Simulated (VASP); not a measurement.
Method: vdW-DF2, VASP's PBE PAW potentials (set 64) (plane waves; VASP).

A VASP calculation is set up with these files.

### INCAR
```
! general
SYSTEM   = Zn
PREC     = Accurate
ENCUT    = 520
LREAL    = .FALSE.
LASPH    = .TRUE.   ! aspherical one-centre terms

! electronic loop
EDIFF    = 1E-7
NELM     = 100   ! most electronic steps
ALGO     = Normal   ! blocked Davidson
LMAXMIX  = 4   ! l cut-off of mixed one-centre charges

! smearing
ISMEAR   = 1   ! Methfessel-Paxton
SIGMA    = 0.1   ! width (eV)

! functional
GGA      = ML
LUSE_VDW = .TRUE.
AGGAC    = 0.0
ZAB_VDW  = -1.8867

! ions
IBRION   = 2
NSW      = 30
ISIF     = 4
EDIFFG   = -0.01

! output
LWAVE    = .FALSE.
LCHARG   = .FALSE.
```

File POSCAR:
```
Zn
1.0
  1.3180787112  -2.2829797171   0.0000000000
  1.3180787112   2.2829797171   0.0000000000
  0.0000000000   0.0000000000   6.0914631915
Zn
2
Direct
  0.3333330000   0.6666670000   0.2500000000
  0.6666670000   0.3333330000   0.7500000000
```

KPOINTS:
```
Automatic mesh
0
Gamma
15 15 6
0 0 0
```

POTCAR, in this order: Zn (PBE.64 set). Program: vasp_std.

What VASP printed:

OSZICAR:
```
       N       E                     dE             d eps       ncg     rms          rms(c)
DAV:   1     0.107870617838E+03    0.10787E+03   -0.12904E+04  3472   0.223E+03
DAV:   2     0.814198769350E+01   -0.99729E+02   -0.98504E+02  3648   0.303E+02
DAV:   3     0.462922662655E+01   -0.35128E+01   -0.35067E+01  4192   0.686E+01
DAV:   4     0.461596253351E+01   -0.13264E-01   -0.13264E-01  4016   0.458E+00
DAV:   5     0.461593996991E+01   -0.22564E-04   -0.22564E-04  4224   0.153E-01    0.298E+00
DAV:   6     0.476695072973E+01    0.15101E+00   -0.77922E-01  3592   0.182E+01    0.198E+00
DAV:   7     0.477524441811E+01    0.82937E-02   -0.29312E-02  3840   0.277E+00    0.104E+00
DAV:   8     0.477782155641E+01    0.25771E-02   -0.77056E-03  3696   0.107E+00    0.664E-02
DAV:   9     0.477750081595E+01   -0.32074E-03   -0.10393E-03  3952   0.406E-01    0.393E-02
DAV:  10     0.477746152549E+01   -0.39290E-04   -0.15311E-04  3792   0.148E-01    0.929E-03
DAV:  11     0.477746239841E+01    0.87293E-06   -0.23088E-06  4208   0.200E-02    0.486E-03
DAV:  12     0.477746219092E+01   -0.20749E-06   -0.35262E-06  3672   0.212E-02    0.409E-04
DAV:  13     0.477746217182E+01   -0.19107E-07   -0.88418E-08  2944   0.286E-03
   1 F= 0.47774622E+01 E0= 0.47775799E+01  d E =0.477746E+01
       N       E                     dE             d eps       ncg     rms          rms(c)
DAV:   1     0.474241232585E+01   -0.35050E-01   -0.65614E-01  3968   0.781E+00    0.107E+00
DAV:   2     0.476252492667E+01    0.20113E-01   -0.16373E-02  3672   0.213E+00    0.642E-01
DAV:   3     0.477284165885E+01    0.10317E-01   -0.15626E-02  4440   0.172E+00    0.725E-02
DAV:   4     0.477267187579E+01   -0.16978E-03   -0.24908E-03  3624   0.589E-01    0.508E-02
DAV:   5     0.477267831360E+01    0.64378E-05   -0.55523E-05  4304   0.145E-01    0.208E-02
DAV:   6     0.477267969721E+01    0.13836E-05   -0.12578E-05  3696   0.448E-02    0.458E-03
DAV:   7     0.477267984433E+01    0.14711E-06   -0.29338E-06  4368   0.300E-02    0.119E-03
DAV:   8     0.477267980035E+01   -0.43982E-07   -0.39045E-07  3168   0.905E-03
   2 F= 0.47726798E+01 E0= 0.47727692E+01  d E =-.478237E-02
       N       E                     dE             d eps       ncg     rms          rms(c)
DAV:   1     0.453501447797E+01   -0.23767E+00   -0.51530E+00  4008   0.220E+01    0.299E+00
DAV:   2     0.468632242706E+01    0.15131E+00   -0.12733E-01  3768   0.578E+00    0.180E+00
DAV:   3     0.476580782723E+01    0.79485E-01   -0.11330E-01  4528   0.481E+00    0.194E-01
DAV:   4     0.476454685488E+01   -0.12610E-02   -0.16998E-02  3672   0.149E+00    0.146E-01
DAV:   5     0.476462399465E+01    0.77140E-04   -0.31961E-04  4000   0.245E-01    0.510E-02
DAV:   6     0.476462715167E+01    0.31570E-05   -0.29295E-05  3904   0.125E-01    0.559E-03
DAV:   7     0.476462634805E+01   -0.80362E-06   -0.91485E-06  4056   0.473E-02    0.318E-03
DAV:   8     0.476462597772E+01   -0.37033E-06   -0.18059E-06  3560   0.186E-02    0.959E-04
DAV:   9     0.476462591038E+01   -0.67343E-07   -0.12968E-07  2848   0.523E-03
   3 F= 0.47646259E+01 E0= 0.47649781E+01  d E =-.128363E-01
       N       E                     dE             d eps       ncg     rms          rms(c)
DAV:   1     0.473794774486E+01   -0.26678E-01   -0.57481E-01  3992   0.730E+00    0.999E-01
DAV:   2     0.475478457266E+01    0.16837E-01   -0.14058E-02  3752   0.204E+00    0.602E-01
DAV:   3     0.476340888293E+01    0.86243E-02   -0.12037E-02  4472   0.159E+00    0.655E-02
DAV:   4     0.476328298237E+01   -0.12590E-03   -0.19251E-03  3608   0.525E-01    0.458E-02
DAV:   5     0.476329263410E+01    0.96517E-05   -0.40584E-05  4216   0.114E-01    0.155E-02
DAV:   6     0.476329370870E+01    0.10746E-05   -0.51667E-06  3752   0.358E-02    0.280E-03
DAV:   7     0.476329371477E+01    0.60613E-08   -0.14385E-06  4104   0.201E-02    0.105E-03
DAV:   8     0.476329374771E+01    0.32942E-07   -0.19652E-07  2776   0.681E-03
   4 F= 0.47632937E+01 E0= 0.47633969E+01  d E =-.141684E-01
       N       E                     dE             d eps       ncg     rms          rms(c)
DAV:   1     0.465826061590E+01   -0.10503E+00   -0.23084E+00  3976   0.146E+01    0.202E+00
DAV:   2     0.472759732329E+01    0.69337E-01   -0.57133E-02  3768   0.408E+00    0.122E+00
DAV:   3     0.476415298644E+01    0.36556E-01   -0.50252E-02  4552   0.331E+00    0.128E-01
DAV:   4     0.476359386958E+01   -0.55912E-03   -0.77222E-03  3632   0.104E+00    0.985E-02
DAV:   5     0.476363501847E+01    0.41149E-04   -0.13850E-04  4008   0.157E-01    0.365E-02
DAV:   6     0.476363863636E+01    0.36179E-05   -0.13450E-05  3888   0.834E-02    0.408E-03
DAV:   7     0.476363862798E+01   -0.83805E-08   -0.31696E-06  4064   0.264E-02    0.180E-03
DAV:   8     0.476363857016E+01   -0.57819E-07   -0.48969E-07  3040   0.919E-03
   5 F= 0.47636386E+01 E0= 0.47636070E+01  d E =-.138236E-01
       N       E                     dE             d eps       ncg     rms          rms(c)
DAV:   1     0.472597830312E+01   -0.37660E-01   -0.79648E-01  3984   0.858E+00    0.118E+00
DAV:   2     0.474963974143E+01    0.23661E-01   -0.20558E-02  3704   0.247E+00    0.714E-01
DAV:   3     0.476259953231E+01    0.12960E-01   -0.18260E-02  4512   0.194E+00    0.729E-02
DAV:   4     0.476236407612E+01   -0.23546E-03   -0.26834E-03  3560   0.576E-01    0.597E-02
DAV:   5     0.476235962063E+01   -0.44555E-05   -0.11158E-04  4008   0.151E-01    0.213E-02
DAV:   6     0.476236777103E+01    0.81504E-05   -0.21505E-05  4072   0.881E-02    0.685E-03
DAV:   7     0.476236859506E+01    0.82402E-06   -0.20986E-06  3936   0.153E-02    0.825E-04
DAV:   8     0.476236847088E+01   -0.12417E-06   -0.38848E-07  2944   0.652E-03    0.455E-04
DAV:   9     0.476236845983E+01   -0.11049E-07   -0.58458E-08  2480   0.276E-03
   6 F= 0.47623685E+01 E0= 0.47622539E+01  d E =-.150937E-01
       N       E                     dE             d eps       ncg     rms          rms(c)
DAV:   1     0.476085399003E+01   -0.15145E-02   -0.32225E-02  3984   0.173E+00    0.238E-01
DAV:   2     0.476182147847E+01    0.96749E-03   -0.80888E-04  3712   0.510E-01    0.144E-01
DAV:   3     0.476235954069E+01    0.53806E-03   -0.74761E-04  4528   0.400E-01    0.152E-02
DAV:   4     0.476234921520E+01   -0.10325E-04   -0.11590E-04  3584   0.126E-01    0.122E-02
DAV:   5     0.476234963121E+01    0.41601E-06   -0.20003E-06  4224   0.239E-02    0.545E-03
DAV:   6     0.476234970590E+01    0.74683E-07   -0.75188E-07  3688   0.119E-02
   7 F= 0.47623497E+01 E0= 0.47622000E+01  d E =-.151125E-01
```

**OUTCAR**
```
------------------------ aborting loop because EDIFF is reached ----------------------------------------
  FORCE on cell =-STRESS in cart. coord.  units (eV):
  Direction    XX          YY          ZZ          XY          YZ          ZX
  --------------------------------------------------------------------------------------
  Total        0.1223682      0.1223682      0.1400532      0.0000000     -0.0000000      0.0000000
  in kB        5.3479097      5.3479121      6.1208061      0.0000000     -0.0000000      0.0000000
  external PRESSURE =       5.6055426 kB  Pullay stress =       0.0000000 kB
  volume of cell :       36.66
      direct lattice vectors                 reciprocal lattice vectors
     1.354861447 -2.346689383  0.000000000     0.369041426 -0.213066119 -0.000000000
     1.354861447  2.346689383  0.000000000     0.369041426  0.213066119 -0.000000000
     0.000000000  0.000000000  5.765202012    -0.000000000  0.000000000  0.173454460
 POSITION                                       TOTAL-FORCE (eV/Angst)
 -----------------------------------------------------------------------------------
      1.35486      0.78223      1.44130        -0.000000     -0.000000      0.000000
      1.35486     -0.78223      4.32390         0.000000      0.000000      0.000000
 -----------------------------------------------------------------------------------
    total drift:                               -0.000000      0.000096      0.000002
  FREE ENERGIE OF THE ION-ELECTRON SYSTEM (eV)
  ---------------------------------------------------
  free  energy   TOTEN  =         4.7623497059 eV

  energy  without entropy=        4.7619005501  energy(sigma->0) =        4.76219999

 reached required accuracy - stopping structural energy minimisation
```
(Selected blocks of OUTCAR.)

File CONTCAR:
```
Zn
   1.00000000000000
     1.3548614468341806   -2.3466893832650899    0.0000000000000000
     1.3548614468341806    2.3466893832650899    0.0000000000000000
     0.0000000000000000    0.0000000000000000    5.7652020118665623
  Zn
     2
Direct
     0.3333330000000032    0.6666669999999968    0.2500000000000000
     0.6666669999999968    0.3333330000000032    0.7500000000000000
```

The compound is Zn in the hcp structure. This cell is one point of a volume scan, at 0.94 of the reference volume. Symmetry was kept, so distortions that lower it aren't found.
